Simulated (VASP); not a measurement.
The input files of a VASP run:

**POSCAR**
```
Li2S
1
    0.0000000000     2.8600000000     2.8600000000
    2.8600000000     0.0000000000     2.8600000000
    2.8600000000     2.8600000000     0.0000000000
Li S
2 1
Direct
  0.2500000000   0.2500000000   0.2500000000
  0.7500000000   0.7500000000   0.7500000000
  0.0000000000   0.0000000000   0.0000000000
```

### INCAR
```
SYSTEM = Li2S
PREC = Accurate
ENCUT = 520
EDIFF = 1E-6
NELM = 6
ALGO = Normal
LREAL = .FALSE.
LASPH = .TRUE.
ISMEAR = 0
SIGMA = 0.05
GGA = PE
LWAVE = .FALSE.
LCHARG = .FALSE.
ISIF = 2
```

KPOINTS:
```
Automatic mesh
0
Gamma
6 6 6
0 0 0
```

POTCAR, in this order: Li_sv S (PBE.64 set). Program: vasp_std.

The resulting files:

### standard output
```
 POSCAR found type information on POSCAR LiS
 POSCAR found :  2 types and       3 ions
 Reading from existing POTCAR
 Reading from existing POTCAR
 LDA part: xc-table for (Slater+PW92), standard interpolation
 POSCAR, INCAR and KPOINTS ok, starting setup
 WAVECAR not read
 entering main loop
       N       E                     dE             d eps       ncg     rms          rms(c)
DAV:   1     0.439406556214E+02    0.43941E+02   -0.55842E+03   320   0.116E+03
DAV:   2    -0.586642569511E+01   -0.49807E+02   -0.48168E+02   404   0.203E+02
DAV:   3    -0.120185283164E+02   -0.61521E+01   -0.61343E+01   568   0.598E+01
DAV:   4    -0.122923491942E+02   -0.27382E+00   -0.27360E+00   470   0.140E+01
DAV:   5    -0.123007392395E+02   -0.83900E-02   -0.83885E-02   494   0.224E+00    0.384E+00
DAV:   6    -0.119985970097E+02    0.30214E+00   -0.68487E-01   348   0.375E+00

 -----------------------------------------------------------------------------
|                                                                             |
|           W    W    AA    RRRRR   N    N  II  N    N   GGGG   !!!           |
|           W    W   A  A   R    R  NN   N  II  NN   N  G    G  !!!           |
|           W    W  A    A  R    R  N N  N  II  N N  N  G       !!!           |
|           W WW W  AAAAAA  RRRRR   N  N N  II  N  N N  G  GGG   !            |
|           WW  WW  A    A  R   R   N   NN  II  N   NN  G    G                |
|           W    W  A    A  R    R  N    N  II  N    N   GGGG   !!!           |
|                                                                             |
|     The electronic self-consistency was not achieved in the given           |
|     number of steps (NELM). The forces and other quantities evaluated       |
|     might not be reliable so examine the results carefully. If you find     |
|     spurious results, we suggest increasing NELM, if you were close to      |
|     convergence or switching to a different ALGO or adjusting the           |
|     density mixing parameters otherwise.                                    |
|                                                                             |
 -----------------------------------------------------------------------------

   1 F= -.11998597E+02 E0= -.11998597E+02  d E =-.357853E-11
```

### OUTCAR
```
------------------------ aborting loop EDIFF was not reached (unconverged)  ----------------------------
  FORCE on cell =-STRESS in cart. coord.  units (eV):
  Direction    XX          YY          ZZ          XY          YZ          ZX
  --------------------------------------------------------------------------------------
  Total        1.4544737      1.4544737      1.4544737     -0.0000000     -0.0000000      0.0000000
  in kB       49.8067683     49.8067683     49.8067683     -0.0000000     -0.0000000      0.0000000
  external PRESSURE =      49.8067683 kB  Pullay stress =       0.0000000 kB
  volume of cell :       46.79
      direct lattice vectors                 reciprocal lattice vectors
     0.000000000  2.860000000  2.860000000    -0.174825175  0.174825175  0.174825175
     2.860000000  0.000000000  2.860000000     0.174825175 -0.174825175  0.174825175
     2.860000000  2.860000000  0.000000000     0.174825175  0.174825175 -0.174825175
 POSITION                                       TOTAL-FORCE (eV/Angst)
 -----------------------------------------------------------------------------------
      1.43000      1.43000      1.43000         0.000000     -0.000000     -0.000000
      4.29000      4.29000      4.29000        -0.000000      0.000000     -0.000000
      0.00000      0.00000      0.00000         0.000000     -0.000000      0.000000
 -----------------------------------------------------------------------------------
    total drift:                                0.000000     -0.000000      0.000000
  FREE ENERGIE OF THE ION-ELECTRON SYSTEM (eV)
  ---------------------------------------------------
  free  energy   TOTEN  =       -11.9985970097 eV

  energy  without entropy=      -11.9985970097  energy(sigma->0) =      -11.99859701
```
(Selected blocks of OUTCAR.)

Q: Read input and log: which fault does this run have?
A. the Γ-only program was given a k-mesh
B. ISPIN is misspelt, so the run is not spin-polarised
C. SIGMA is far too large
D. NELM is too small, so the electronic loop ends before EDIFF is met

A: D, NELM is too small, so the electronic loop ends before EDIFF is met. The run did not converge; its last values are not results. Against the sound run, the energy per atom (σ→0) decreases by 0.001 eV/atom; the pressure rises by 5.37 GPa; the band gap goes up by 0.09 eV.

To mend it, set NELM = 100.

The mended run (PBE GGA, plane waves, VASP's PBE PAW potentials (set 64)) converges, and its OSZICAR ends with
```
   1 F= -.11995583E+02 E0= -.11995583E+02  d E =-.216954E-14
```

The compound is Li2S in the antifluorite structure. The cell was not relaxed at this level.
